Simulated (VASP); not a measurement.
Data:

```
CELL_PARAMETERS angstrom
      3.73776     0.00000     0.00000
     -1.86888     3.23699     0.00000
      0.00000     0.00000     5.98763
ATOMIC_POSITIONS crystal
  Sc 0.00000 0.00000 0.00249
  Cu 0.33333 0.66667 0.40076
  S  0.66667 0.33333 0.26177
  S  0.33333 0.66667 0.77777
```

Calculation: r2SCAN meta-GGA, VASP's PBE PAW potentials (set 64) (plane waves; VASP). Numerical set-up: 400 eV cut-off, 12×12×7 Γ-centred mesh, Gaussian smearing of 0.010 eV, potentials Sc_sv Cu S.

Task: Estimate the energy per atom (σ→0).

Result: 
The energy per atom (σ→0) is -11.049 eV/atom.

The structure comes from a computed database's ScCuS2 entry (P3m1); how it stands against other phases isn't given here. It was relaxed first.
